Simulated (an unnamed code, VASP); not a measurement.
# Si7Ge: VASP beside the unnamed code

One calculation is typed for both programs; each brings its own data sets. How far apart do they land? The cell is taken from a series of runs on this material, whose earlier steps may have relaxed, scaled, displaced or heated it; both programs get it as it stands.

Calculated with the unnamed code; plane waves, with VASP 6.6.1 beside it; r2SCAN.

### Step 1. Set-up

It takes space group Amm2 (No. 38, orthorhombic). Conventional cell: a = 3.860 Å, b = 7.719 Å, c = 10.917 Å, α = 90.00°, β = 90.00°, γ = 90.00°. Nearest to Ge lie 4 Si at 2.36 Å. Nearest to Si lie 4 Si at 2.36 Å. Nearest to Si lie 3 Si at 2.36 Å and 1 Ge at 2.36 Å. Si has 4 Si at 2.36 Å nearest. Si has 2 Si at 2.36 Å and 2 Ge at 2.36 Å nearest. Farther neighbours are not listed.

### Step 2. VASP: relaxation of cell and atoms, r2SCAN

The relaxed volume is the usual yardstick between codes: in a stiff, nearly cubic crystal its relative difference is about their pressure difference at one cell divided by the bulk modulus.

Lines of VASP's logs that name or quote its potential files are left out.

Contents of INCAR:

```
SYSTEM = Si7Ge
PREC = Accurate
ENCUT = 550
EDIFF = 1E-07
NELM = 120
ISMEAR = -1
SIGMA = 0.02
LREAL = .FALSE.
ALGO = Normal
METAGGA = R2SCAN
LASPH = .TRUE.
NBANDS = 58
LORBIT = 11
LWAVE = .FALSE.
LCHARG = .FALSE.
ISIF = 3
IBRION = 2
NSW = 80
EDIFFG = -0.005
GGA_COMPAT = .FALSE.
NELMIN = 4
EFERMI = MIDGAP
LMIXTAU = .TRUE.
KPAR = 4
```

Contents of POSCAR:

```
Si7Ge
1.0
    0.0000000000      5.4585000000      5.4585000000
    5.4585000000      0.0000000000      5.4585000000
    5.4585000000      5.4585000000      0.0000000000
Ge Si
2 14
Direct
    0.7500000000      0.2500000000      0.2500000000
    0.7500000000      0.2500000000      0.7500000000
    0.2500000000      0.2500000000      0.2500000000
    0.3750000000      0.3750000000      0.3750000000
    0.2500000000      0.2500000000      0.7500000000
    0.3750000000      0.3750000000      0.8750000000
    0.2500000000      0.7500000000      0.2500000000
    0.3750000000      0.8750000000      0.3750000000
    0.2500000000      0.7500000000      0.7500000000
    0.3750000000      0.8750000000      0.8750000000
    0.8750000000      0.3750000000      0.3750000000
    0.8750000000      0.3750000000      0.8750000000
    0.7500000000      0.7500000000      0.2500000000
    0.8750000000      0.8750000000      0.3750000000
    0.7500000000      0.7500000000      0.7500000000
    0.8750000000      0.8750000000      0.8750000000
```

Contents of KPOINTS:

```
Automatic mesh
0
Gamma
4 4 4
0 0 0
```

PAW data sets: Ge_d and Si (PBE family, release 64).

Started as:

```bash
> mpirun -np 4 vasp_std
```

Numbers of over 12 decimals in the logs are rounded to 6 here.

The log of the run:

```text
[banner, memory and clock lines left out]
running    4 mpi-ranks, on    1 nodes
 distrk:  each k-point on    1 cores,    4 groups
 distr:  one band on    1 cores,    1 groups

 POSCAR found type information on POSCAR GeSi
 POSCAR found :  2 types and      16 ions
|                                                                             |
|               ----> ADVICE to this user running VASP <----                  |
|                                                                             |
|     You enforced a specific xc type in the INCAR file but a different       |
|     [... a line on the potential file left out ...]
|     I HOPE YOU KNOW WHAT YOU ARE DOING!                                     |
|                                                                             |

 LDA part: xc-table for (None), standard interpolation
 POSCAR, INCAR and KPOINTS ok, starting setup
 FFT: planning ... GRIDC
 FFT: planning ... GRID_SOFT
 FFT: planning ... GRID
 WAVECAR not read
 entering main loop
       N       E                     dE             d eps       ncg     rms          rms(c)
DAV:   1     0.534907303426E+03    0.53491E+03   -0.35963E+04  2848   0.200E+03
DAV:   2    -0.482412122576E+02   -0.58315E+03   -0.54394E+03  2144   0.589E+02
DAV:   3    -0.153969319024E+03   -0.10573E+03   -0.10188E+03  2428   0.143E+02
DAV:   4    -0.161073237361E+03   -0.71039E+01   -0.70356E+01  2652   0.445E+01
DAV:   5    -0.161280929914E+03   -0.20769E+00   -0.20720E+00  2588   0.752E+00    0.163E+01
DAV:   6    -0.153366676420E+03    0.79143E+01   -0.11800E+00  2490   0.629E+00    0.109E+01
DAV:   7    -0.146914314878E+03    0.64524E+01   -0.14227E+00  2472   0.669E+00    0.940E-01
DAV:   8    -0.150071984811E+03   -0.31577E+01   -0.13130E+00  2330   0.528E+00    0.584E-01
DAV:   9    -0.150427139424E+03   -0.35515E+00   -0.17607E-01  2536   0.183E+00    0.651E-01
DAV:  10    -0.150412313562E+03    0.14826E-01   -0.25384E-01  2222   0.270E+00    0.438E-01
DAV:  11    -0.150046767734E+03    0.36555E+00   -0.15770E-01  2258   0.200E+00    0.321E-01
DAV:  12    -0.150420652058E+03   -0.37388E+00   -0.17160E-01  2232   0.193E+00    0.174E-01
DAV:  13    -0.150443531330E+03   -0.22879E-01   -0.61690E-03  2574   0.443E-01    0.119E-01
DAV:  14    -0.150448368749E+03   -0.48374E-02   -0.12614E-03  2390   0.179E-01    0.100E-01
[...]
DAV:  23    -0.150451701774E+03   -0.24969E-05   -0.73882E-07  2448   0.451E-03    0.331E-03
DAV:  24    -0.150451703279E+03   -0.15046E-05   -0.89126E-07  2174   0.510E-03    0.127E-03
DAV:  25    -0.150451704163E+03   -0.88430E-06   -0.88528E-07  2186   0.563E-03    0.191E-03
DAV:  26    -0.150451703718E+03    0.44462E-06   -0.14412E-07  1592   0.288E-03    0.140E-03
DAV:  27    -0.150451703610E+03    0.10884E-06   -0.29147E-08  1406   0.108E-03    0.793E-04
DAV:  28    -0.150451703178E+03    0.43130E-06   -0.88205E-08  1504   0.187E-03    0.358E-04
DAV:  29    -0.150451703420E+03   -0.24175E-06   -0.24497E-08  1406   0.924E-04    0.177E-04
DAV:  30    -0.150451703450E+03   -0.30208E-07   -0.63699E-09  1366   0.439E-04
   1 F= -.15045170E+03 E0= -.15045170E+03  d E =-.150452E+03
[...]
2 F= -.15048713E+03 E0= -.15048713E+03  d E =-.354310E-01
[...]
3 F= -.15048744E+03 E0= -.15048744E+03  d E =-.357369E-01
[...]
4 F= -.15048851E+03 E0= -.15048851E+03  d E =-.106849E-02
[...]
5 F= -.15048906E+03 E0= -.15048906E+03  d E =-.162200E-02
[...]
6 F= -.15048906E+03 E0= -.15048906E+03  d E =-.162151E-02
 curvature:  -0.35 expect dE=-0.279E-04 dE for cont linesearch -0.141E-05
 ZBRENT: accuracy reached
 trial: gam=-0.01610 g(F)=  0.803E-04 g(S)=  0.620E-06 ort = 0.148E-03 (trialstep = 0.944E+00)
 search vector abs. value=  0.776E-04
 bond charge predicted
       N       E                     dE             d eps       ncg     rms          rms(c)
DAV:   1    -0.150489100092E+03   -0.38255E-04   -0.25168E-03  2288   0.201E-01    0.158E-02
DAV:   2    -0.150489108015E+03   -0.79237E-05   -0.77852E-05  2880   0.383E-02    0.601E-03
DAV:   3    -0.150489108402E+03   -0.38701E-06   -0.35788E-06  2848   0.102E-02    0.305E-03
DAV:   4    -0.150489108500E+03   -0.97330E-07   -0.91263E-07  2382   0.401E-03
   7 F= -.15048911E+03 E0= -.15048911E+03  d E =-.466172E-04
 trial-energy change:   -0.000047  1 .order   -0.000048   -0.000074   -0.000021
 step:   1.4110(harm=  1.3235)  dis= 0.00064  next Energy=  -150.489114 (dE=-0.517E-04)
 reached required accuracy - stopping structural energy minimisation
```

OUTCAR, selected parts (step 2):

```text
ion  position               nearest neighbor table
   1  0.750  0.250  0.250-  12 2.36  11 2.36   4 2.36  14 2.36
   2  0.750  0.250  0.750-  11 2.36   6 2.36  12 2.36  16 2.36
   3  0.250  0.250  0.250-   6 2.36   4 2.36   8 2.36  11 2.36
   4  0.375  0.375  0.375-   5 2.36   3 2.36   1 2.36   7 2.36
   5  0.250  0.250  0.750-   4 2.36   6 2.36  10 2.36  12 2.36
   6  0.375  0.375  0.875-   3 2.36   2 2.36   5 2.36   9 2.36
   7  0.250  0.750  0.250-  10 2.36   8 2.36   4 2.36  14 2.36
   8  0.375  0.875  0.375-   9 2.36   7 2.36   3 2.36  13 2.36
   9  0.250  0.750  0.750-   8 2.36   6 2.36  10 2.36  16 2.36
  10  0.375  0.875  0.875-   7 2.36   5 2.36   9 2.36  15 2.36
  11  0.875  0.375  0.375-   2 2.36   1 2.36   3 2.36  13 2.36
  12  0.875  0.375  0.875-   1 2.36   2 2.36   5 2.36  15 2.36
  13  0.750  0.750  0.250-  16 2.36  11 2.36  14 2.36   8 2.36
  14  0.875  0.875  0.375-  15 2.36   7 2.36  13 2.36   1 2.36
  15  0.750  0.750  0.750-  14 2.36  12 2.36  10 2.36  16 2.36
  16  0.875  0.875  0.875-  13 2.36   9 2.36   2 2.36  15 2.36

  LATTYP: Found a face centered cubic cell.
 ALAT       =    10.9170000000

 Subroutine GETGRP returns: Found  4 space group operations
 (whereof  2 operations were pure point group operations)

The static configuration has the point symmetry C_1h.
 The point group associated with its full space group is C_2v.

 Found     18 irreducible k-points:

   k-points           NKPTS =     18   k-points in BZ     NKDIM =     18   number of bands    NBANDS=     58

   dimension x,y,z NGX =    60 NGY =   60 NGZ =   60
   dimension x,y,z NGXF=   120 NGYF=  120 NGZF=  120

   ENCUT  =  550.0 eV  40.42 Ry    6.36 a.u.  14.76 14.76 14.76*2*pi/ulx,y,z

   NELECT =      84.0000    total number of electrons

 k-points in reciprocal lattice and weights: Automatic mesh
   0.00000000  0.00000000  0.00000000       0.016
   0.25000000  0.00000000  0.00000000       0.062
   0.00000000  0.00000000  0.25000000       0.062
   0.50000000  0.00000000  0.00000000       0.031
   0.00000000  0.00000000  0.50000000       0.031
   0.25000000  0.25000000  0.00000000       0.031
   0.00000000  0.25000000  0.25000000       0.062
   0.50000000  0.25000000  0.00000000       0.062
   0.00000000  0.50000000  0.25000000       0.125
[...]
-0.25000000  0.50000000  0.25000000       0.062
   0.25000000 -0.25000000  0.50000000       0.031

 average (electrostatic) potential at core
       1 -78.0634       2 -78.0634       3 -86.4125       4 -86.4719       5 -86.4125
       6 -86.4719       7 -86.4345       8 -86.4705       9 -86.4345      10 -86.4705
      11 -86.4742      12 -86.4742      13 -86.4125      14 -86.4719      15 -86.4125
      16 -86.4719

 E-fermi :   5.9495

 k-point     1 :       0.0000    0.0000    0.0000
  band No.  band energies     occupation
    ...
     38       4.3532      2.00000
     39       4.3681      2.00000
     40       5.5768      2.00000
     41       5.5836      2.00000
     42       5.5972      2.00000
     43       6.2905      0.00000
     44       6.4475      0.00000
     45       6.5358      0.00000
     46       6.5479      0.00000
     47       6.5583      0.00000
    ...

 k-point     2 :       0.2500    0.0000    0.0000
  band No.  band energies     occupation
    ...
     38       3.9368      2.00000
     39       4.3933      2.00000
     40       4.4048      2.00000
     41       5.2750      2.00000
     42       5.2864      2.00000
     43       6.6127      0.00000
     44       6.6923      0.00000
     45       6.7582      0.00000
     46       7.3743      0.00000
     47       7.7247      0.00000
    ...

 k-point     3 :       0.0000    0.0000    0.2500
  band No.  band energies     occupation
    ...
     38       3.9247      2.00000
     39       4.4059      2.00000
     40       4.4155      2.00000
     41       5.2739      2.00000
     42       5.2756      2.00000
     43       6.6023      0.00000
     44       6.6858      0.00000
     45       6.7728      0.00000
     46       7.3541      0.00000
     47       7.7588      0.00000
    ...

  Total       -0.0029268     -0.0029268     -0.0051886      0.0033988      0.0000000      0.0000000
  in kB       -0.0143637     -0.0143637     -0.0254640      0.0166802      0.0000000      0.0000000
  external PRESSURE =      -0.0180638 kB  Pullay stress =       0.0000000 kB

  energy-cutoff  :      550.00
  volume of cell :      326.46
      direct lattice vectors                 reciprocal lattice vectors
     0.000192604  5.465261933  5.464915435    -0.091490148  0.091490148  0.091492724
     5.465261933  0.000192604  5.464915435     0.091490148 -0.091490148  0.091492724
     5.465454537  5.465454537  0.000000000     0.091483699  0.091483699 -0.091492724

 POSITION                                       TOTAL-FORCE (eV/Angst)
 -----------------------------------------------------------------------------------
      2.73282      5.46536      5.46524        -0.000000     -0.000000     -0.003601
      5.46555      8.19809      5.46524        -0.000000     -0.000000     -0.003601
      2.73312      2.73234      2.73260        -0.002758      0.002758      0.000128
      4.11401      4.08417      4.08472         0.002210     -0.002210      0.000963
      5.46585      5.46506      2.73260        -0.002758      0.002758      0.000128
      6.84674      6.81690      4.08472         0.002210     -0.002210      0.000963
      5.46536      2.73282      5.46449         0.000000      0.000000      0.002720
      6.83172      4.09919      6.83007        -0.000000     -0.000000     -0.002995
      8.19809      5.46555      5.46449         0.000000      0.000000      0.002720
      9.56445      6.83191      6.83007        -0.000000     -0.000000     -0.002995
      4.09919      6.83172      6.85996         0.000000      0.000000      0.001695
      6.83191      9.56445      6.85996         0.000000      0.000000      0.001695
      5.46506      5.46585      8.19752         0.002758     -0.002758      0.000128
      6.81690      6.84674      9.54964        -0.002210      0.002210      0.000963
      8.19779      8.19857      8.19752         0.002758     -0.002758      0.000128
      9.54963      9.57947      9.54964        -0.002210      0.002210      0.000963
 -----------------------------------------------------------------------------------
    total drift:                                0.000001      0.000001     -0.001244

  FREE ENERGIE OF THE ION-ELECTRON SYSTEM (eV)
  ---------------------------------------------------
  free  energy   TOTEN  =      -150.4891084996 eV

  energy  without entropy=     -150.4891084986  energy(sigma->0) =     -150.48910850

 reached required accuracy - stopping structural energy minimisation

 total charge
# of ion       s       p       d       tot
------------------------------------------
    1        1.088   1.401  10.029  12.518
    2        1.088   1.401  10.029  12.518
    3        0.744   0.959   0.000   1.704
    4        0.747   0.949   0.000   1.696
    5        0.744   0.959   0.000   1.704
    6        0.747   0.949   0.000   1.696
    7        0.744   0.957   0.000   1.701
    8        0.744   0.952   0.000   1.696
    9        0.744   0.957   0.000   1.701
   10        0.744   0.952   0.000   1.696
   11        0.749   0.947   0.000   1.696
   12        0.749   0.947   0.000   1.696
   13        0.744   0.959   0.000   1.704
   14        0.747   0.949   0.000   1.696
   15        0.744   0.959   0.000   1.704
   16        0.747   0.949   0.000   1.696
--------------------------------------------------
tot         12.614  16.147  20.059  48.820

[... 3 further parts left out ...]
```

The run keeps the 4 symmetry operations of its start, so it cannot find a distortion of lower symmetry.

(Continued in part 2 of 2.)

[Lines on the potential files, build, host, timing and source positions are cut from VASP's logs without a mark.]

[Logs are printed without paths, hosts, clocks, repeated set-up lines and the standing remarks that a program may print on its own settings, such as how far it seeks lower states.]

[Hosts, paths, dates, database ids (printed as entryN), source tags and the programs' standing remarks are cut or masked in the printed files.]

[VASP runs that did not converge can be left out without a line of their own.]
